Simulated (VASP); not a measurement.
Calculation: vdW-DF-cx, VASP's PBE PAW potentials (set 64) (plane waves; VASP 6.6.1).

The input files of a VASP run:

POSCAR:
```
Mg2Ge
6.2457490
  0.0000000000   0.4999999775   0.4999999775
  0.4999999775   0.0000000000   0.4999999775
  0.4999999775   0.4999999775   0.0000000000
Mg Ge
2 1
Cart
  0.2499999887   0.2499999887   0.2499999887
  0.7499999662   0.7499999662   0.7499999662
  0.0000000000   0.0000000000   0.0000000000
```

### KPOINTS
```
K-points
0
G
 6 6 6
0 0 0
```

**INCAR**
```
! general
SYSTEM   = Mg2Ge
PREC     = Accurate
ENCUT    = 520   ! plane-wave cut-off (eV)
LREAL    = .FALSE.
LASPH    = .TRUE.   ! aspherical one-centre terms

! electronic loop
EDIFF    = 1E-7
NELM     = 100
ALGO     = Normal
LMAXMIX  = 4   ! l cut-off of mixed one-centre charges

! smearing
ISMEAR   = 0   ! Gaussian
SIGMA    = 0.05

! functional
GGA      = CX
LUSE_VDW = .TRUE.
AGGAC    = 0.0

! ions
ISIF     = 2   ! forces and stress, cell fixed

! output
LWAVE    = .FALSE.
LCHARG   = .FALSE.
```

POTCAR, in this order: Mg Ge_d (PBE.64 set). Program: vasp_std.

What VASP printed:

File OSZICAR:
```
       N       E                     dE             d eps       ncg     rms          rms(c)
DAV:   1     0.819063986194E+02    0.81906E+02   -0.94450E+03   436   0.231E+03
DAV:   2     0.627824353565E+01   -0.75628E+02   -0.73943E+02   426   0.401E+02
DAV:   3    -0.278869287697E+01   -0.90669E+01   -0.89026E+01   516   0.977E+01
DAV:   4    -0.302307989885E+01   -0.23439E+00   -0.23429E+00   466   0.168E+01
DAV:   5    -0.302817278015E+01   -0.50929E-02   -0.50926E-02   527   0.258E+00    0.352E+00
DAV:   6    -0.257973553813E+01    0.44844E+00   -0.64094E-01   516   0.461E+00    0.184E+00
DAV:   7    -0.249694410808E+01    0.82791E-01   -0.32350E-01   491   0.402E+00    0.552E-01
DAV:   8    -0.249996374783E+01   -0.30196E-02   -0.18172E-02   511   0.241E+00    0.134E-01
DAV:   9    -0.249994697919E+01    0.16769E-04   -0.15154E-03   506   0.751E-01    0.278E-02
DAV:  10    -0.249995665262E+01   -0.96734E-05   -0.90758E-05   446   0.823E-02    0.975E-03
DAV:  11    -0.249996111584E+01   -0.44632E-05   -0.12331E-05   481   0.374E-02    0.377E-03
DAV:  12    -0.249996124182E+01   -0.12599E-06   -0.23779E-06   501   0.169E-02    0.116E-03
DAV:  13    -0.249996117650E+01    0.65321E-07   -0.15437E-07   405   0.404E-03
   1 F= -.24999612E+01 E0= -.24997818E+01  d E =-.358735E-03
```

OUTCAR:
```
------------------------ aborting loop because EDIFF is reached ----------------------------------------
  FORCE on cell =-STRESS in cart. coord.  units (eV):
  Direction    XX          YY          ZZ          XY          YZ          ZX
  --------------------------------------------------------------------------------------
  Total        1.3789479      1.3789479      1.3789479      0.0000000      0.0000000     -0.0000000
  in kB       36.2714494     36.2714494     36.2714494      0.0000000      0.0000000     -0.0000000
  external PRESSURE =      36.2714494 kB  Pullay stress =       0.0000000 kB
  volume of cell :       60.91
      direct lattice vectors                 reciprocal lattice vectors
     0.000000000  3.122874359  3.122874359    -0.160108907  0.160108907  0.160108907
     3.122874359  0.000000000  3.122874359     0.160108907 -0.160108907  0.160108907
     3.122874359  3.122874359  0.000000000     0.160108907  0.160108907 -0.160108907
  FREE ENERGIE OF THE ION-ELECTRON SYSTEM (eV)
  ---------------------------------------------------
  free  energy   TOTEN  =        -2.4999611765 eV

  energy  without entropy=       -2.4996024415  energy(sigma->0) =       -2.49978181
```
(Selected blocks of OUTCAR.)

The compound is Mg2Ge in the antifluorite structure. This cell is one point of a volume scan, at 0.94 of the reference volume.
